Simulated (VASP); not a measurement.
# KRb2BiF6 (P1) in VASP: single point with r2SCAN

Aim: the single point of KRb2BiF6 with r2SCAN.

Everything below comes from runs of VASP 6.6.1. Logs are shortened: lines on timing, memory, paths and dates and some standing lists are left out, and cuts for length are marked.

### 1 The cell of the first run

The typed cell holds 10 atoms: a = 6.821 Å, b = 6.707 Å, c = 6.716 Å, α = 60.78°, β = 60.81°, γ = 61.29°.

### 2 Single point, r2SCAN

POSCAR

```
KRb2BiF6
1.0
   -0.1145950000      4.8409690000      4.8034540000
    4.7428300000     -0.0528390000      4.7416980000
    4.7307220000      4.7671050000     -0.0407310000
F K Rb Bi
6 1 2 1
Direct
    0.7641080000      0.2178490000      0.2597400000
    0.2731800000      0.7490220000      0.2257740000
    0.2464590000      0.7336820000      0.7697690000
    0.7722430000      0.2719600000      0.7352610000
    0.2219050000      0.2418280000      0.7694590000
    0.7661250000      0.7715170000      0.2338510000
    0.4715720000      0.5178920000      0.4706340000
    0.2711950000      0.2478370000      0.2439820000
    0.7580200000      0.7481240000      0.7245240000
    0.9978420000      0.9819030000      0.0192620000
```

INCAR.step1

```
SYSTEM = KRb2BiF6
PREC = Accurate
ENCUT = 520
ISMEAR = -5
SIGMA = 0.1
LREAL = .False.
LASPH = .True.
NELM = 100
GGA = PE
ALGO = Normal
EDIFF = 1E-4
LWAVE = .True.
LCHARG = .False.
```

INCAR.step2

```
SYSTEM = KRb2BiF6
PREC = Accurate
ENCUT = 520
EDIFF = 1E-6
ISMEAR = -1
SIGMA = 0.1
LREAL = .False.
LASPH = .True.
NELM = 100
ALGO = Normal
ISIF = 2
LWAVE = .False.
LCHARG = .False.
METAGGA = R2SCAN
LMIXTAU = .True.
LORBIT = 10
ISTART = 1
```

KPOINTS

```
Automatic mesh
0
Gamma
  3 3 3
  0 0.5 0.5
```

Potentials or basis: VASP PAW PBE potentials, release 64 (F, K_sv, Rb_sv, Bi_d).

Started as:

```console
cat potpaw_PBE.64/F/POTCAR potpaw_PBE.64/K_sv/POTCAR potpaw_PBE.64/Rb_sv/POTCAR potpaw_PBE.64/Bi_d/POTCAR > POTCAR
cp INCAR.step1 INCAR
mpirun -np 1 vasp_std > vasp.out
cp INCAR.step2 INCAR
mpirun -np 1 vasp_std > vasp.out
```

OUTCAR:

```text
SYSTEM = KRb2BiF6
   PREC = Accurate
   ENCUT = 520
   EDIFF = 1E-6
   ISMEAR = -1
   LREAL = .False.
   LASPH = .True.
   NELM = 100
   ISIF = 2
   METAGGA = R2SCAN
   LORBIT = 10
   ISTART = 1

 ion  position               nearest neighbor table
   1  0.764  0.218  0.260-  10 2.28   7 2.49   9 3.17   8 3.32   8 3.51   9 3.62
   2  0.273  0.749  0.226-   7 2.15  10 2.34   8 3.31   9 3.38   8 3.40   9 3.48
   3  0.246  0.734  0.770-  10 2.39   7 2.49   8 3.26   9 3.40   9 3.44   8 3.53
   4  0.772  0.272  0.735-  10 2.48   7 2.74   9 3.11   8 3.40   8 3.46   9 3.60
   5  0.222  0.242  0.769-  10 2.32   7 2.53   9 3.35   8 3.36   8 3.38   9 3.56
   6  0.766  0.772  0.234-  10 2.12   7 2.64   9 3.20   8 3.35   9 3.53   8 3.55
   7  0.472  0.518  0.471-   2 2.15   3 2.49   1 2.49   5 2.53   6 2.64   4 2.74   8 3.82   9 4.03
                             8 4.06   9 4.14   9 4.22   9 4.28   8 4.29   8 4.52
   8  0.271  0.248  0.244-   3 3.26   2 3.31   1 3.32   6 3.35   5 3.36   5 3.38   4 3.40   2 3.40
                             4 3.46   1 3.51   3 3.53   6 3.55   7 3.82   7 4.06  10 4.08  10 4.11
   9  0.758  0.748  0.725-   4 3.11   1 3.17   6 3.20   5 3.35   2 3.38   3 3.40   3 3.44   2 3.48
                             6 3.53   5 3.56   4 3.60   1 3.62  10 3.90   7 4.03   7 4.14  10 4.21
  10  0.998  0.982  0.019-   6 2.12   1 2.28   5 2.32   2 2.34   3 2.39   4 2.48   9 3.90   8 4.08
                             8 4.11   8 4.18   9 4.21   9 4.26   8 4.29   9 4.30

  LATTYP: Found a triclinic cell.
 ALAT       =    11.7701346522
 B/A-ratio  =     0.5698135543
 C/A-ratio  =     0.5821437868
 COS(alpha) =     0.0003210888
 COS(beta)  =     0.3002080572
 COS(gamma) =     0.8612219053

  Lattice vectors:

 A1 = (  -9.6002550000,   4.9466470000,  -4.6799420000)
 A2 = (  -4.7428300000,   0.0528390000,  -4.7416980000)
 A3 = (  -4.8453170000,   0.0738640000,   4.8441850000)

Analysis of symmetry for initial positions (statically):
=====================================================================
 Subroutine PRICEL returns:
 Original cell was already a primitive cell.

 Routine SETGRP: Setting up the symmetry group for a
 triclinic supercell.

 Subroutine GETGRP returns: Found  1 space group operations
 (whereof  1 operations were pure point group operations)
 out of a pool of  2 trial point group operations.

The static configuration has the point symmetry C_1 .

Analysis of symmetry for dynamics (positions and initial velocities):
=====================================================================
 Subroutine PRICEL returns:
 Original cell was already a primitive cell.

 Routine SETGRP: Setting up the symmetry group for a
[... 136 lines left out ...]
   METAGGA = R2SCAN    functional components
   LHFCALC =     F    Hartree Fock is set to
   AEXX    =    0.0000 exact exchange contribution
   IVDW    =     0    specifies the selected vdW correction
   LEPSILON=     F    determine dielectric tensor
   LRPA    =     F    only Hartree local field effects (RPA)
 non-spin polarized calculation
  energy-cutoff  :      520.00
  volume of cell :      221.92
 maximum number of plane-waves:      5999
 NGX is ok and might be reduce to    54
   NGX = 25   NGY = 25   NGZ = 25

 number of electron      84.0000004 magnetization

 Free energy of the ion-electron system (eV)
  ---------------------------------------------------
  ext. energy  EPLUGINS =         0.00000000
  ---------------------------------------------------
  free energy    TOTEN  =      -138.09560100 eV

  energy without entropy =     -138.09560100  energy(sigma->0) =     -138.09560100

 E-fermi :   0.8547     XC(G=0):  -8.3944

 val. band max:       -1.5255504182   @ k =  -0.0000   0.5000   0.1667
 cond. band min:       3.5684754755   @ k =   0.3333   0.1667   0.5000
 fundamental gap:      5.0940258936
 Fermi energy:         0.8547385963

 k-point     1 :      -0.0000    0.1667    0.1667
  band No.  band energies     occupation
      1     -28.7697      2.00000
      2     -27.1884      2.00000
      3     -27.1159      2.00000
      4     -24.8361      2.00000
      5     -24.1912      2.00000
      6     -23.8465      2.00000
[... 731 lines left out ...]
     49       7.1186      0.00000
     50       7.5078      0.00000

------------------------ aborting loop because EDIFF is reached ----------------------------------------

  FORCE on cell =-STRESS in cart. coord.  units (eV):
  Direction    XX          YY          ZZ          XY          YZ          ZX
  --------------------------------------------------------------------------------------
  -------------------------------------------------------------------------------------
  Total       -3.8039472     -1.5416400     -0.6442395      0.6277809      0.1008673      0.1348350
  in kB      -27.4629251    -11.1300032     -4.6511428      4.5323185      0.7282201      0.9734532
  external PRESSURE =     -14.4146904 kB  Pullay stress =       0.0000000 kB

 VOLUME and BASIS-vectors are now :
 -----------------------------------------------------------------------------
  energy-cutoff  :      520.00
  volume of cell :      221.92
      direct lattice vectors                 reciprocal lattice vectors
    -0.114595000  4.840969000  4.803454000    -0.101847176  0.101949984  0.103007567
     4.742830000 -0.052839000  4.741698000     0.104071964 -0.102374922  0.105657294
     4.730722000  4.767105000 -0.040731000     0.104578792  0.105106538 -0.103432506

 POSITION                                       TOTAL-FORCE (eV/Angst)
 -----------------------------------------------------------------------------------
      2.17442      4.92572      4.69275        -0.758051      0.100390     -0.144722
      4.58925      2.35917      4.85465         0.073161     -2.872641     -0.015939
      7.09305      4.82390      4.63140         1.029493     -0.033234     -0.055467
      4.67968      7.22910      4.96904         0.006386      1.071670     -0.239931
      4.76162      4.72955      2.18124        -0.012914      0.069708     -0.374922
      4.67766      4.78281      7.32882         0.091996     -0.045692     -1.006467
      4.62867      4.49906      4.70169         0.111221      2.610316     -0.031321
      2.29858      2.46284      2.46790        -0.003818     -0.107127     -0.039326
      6.88888      7.08390      7.15898        -0.018779      0.024878     -0.182514
      4.63377      4.87046      9.44819        -0.518696     -0.818267      2.090607
 -----------------------------------------------------------------------------------
    total drift:                                0.001017     -0.001884     -0.000410

  FREE ENERGIE OF THE ION-ELECTRON SYSTEM (eV)
  ---------------------------------------------------
  free  energy   TOTEN  =      -138.0956009973 eV

  energy  without entropy=     -138.0956009972  energy(sigma->0) =     -138.09560100

 total charge

# of ion       s       p       d       tot
------------------------------------------
    1        1.742   4.352   0.000   6.094
    2        1.746   4.368   0.000   6.114
    3        1.740   4.345   0.000   6.085
    4        1.738   4.330   0.000   6.068
    5        1.740   4.352   0.000   6.092
    6        1.745   4.367   0.000   6.113
    7        1.966   5.714   0.050   7.730
    8        1.933   5.409   0.007   7.349
    9        1.934   5.409   0.008   7.350
   10        1.668   0.675  10.028  12.371
--------------------------------------------------
tot         17.952  43.321  10.093  71.366
```

OUTCAR.step1:

```text
SYSTEM = KRb2BiF6
   PREC = Accurate
   ENCUT = 520
   ISMEAR = -5
   LREAL = .False.
   LASPH = .True.
[... 993 lines left out ...]
      2.29858      2.46284      2.46790        -0.009929     -0.114215     -0.051350
      6.88888      7.08390      7.15898         0.000396      0.030905     -0.177587
      4.63377      4.87046      9.44819        -0.540045     -0.828569      2.093332
 -----------------------------------------------------------------------------------
    total drift:                                0.000481      0.001575     -0.000411

  FREE ENERGIE OF THE ION-ELECTRON SYSTEM (eV)
  ---------------------------------------------------
  free  energy   TOTEN  =       -43.2896443124 eV

  energy  without entropy=      -43.2896443124  energy(sigma->0) =      -43.28964431
```

It took 8.5 min on 1 thread of Intel Xeon Platinum 8488C (Sapphire Rapids), shared host; peak memory 0.46 GiB.

Results:

```
Free energy                                           : -138.0956 eV
Pressure                                              : -1.4 GPa
Largest force                                         : 2.874 eV/Å
Band gap on the k mesh                                : 5.09 eV (least direct gap 5.16 eV)
Valence electrons inside the program's atomic spheres : F 6.09, 6.11, 6.08, 6.07 (each value once); K 7.73; Rb 7.35; Bi 12.37
```

Forces in eV/Å, atoms in the order of the input:
```
F   -0.758  0.100 -0.145
F    0.073 -2.873 -0.016
F    1.029 -0.033 -0.055
F    0.006  1.072 -0.240
F   -0.013  0.070 -0.375
F    0.092 -0.046 -1.006
K    0.111  2.610 -0.031
Rb  -0.004 -0.107 -0.039
Rb  -0.019  0.025 -0.183
Bi  -0.519 -0.818  2.091
```

Levels at points of the mesh, in eV from the valence-band top:
```
           k point  band 39  band 40  band 41  band 42  band 43  band 44  band 45  band 46
(0.00, 0.50, 0.50)    -1.61    -1.33    -1.12    -0.16     5.36     5.71     6.45     8.01
```

Caveat: the PAW data sets were made with another functional, which shifts forces and pressure a little; spin-orbit coupling is left out, which moves the levels of the heavy elements; a shifted mesh leaves out Γ, where band edges can lie.
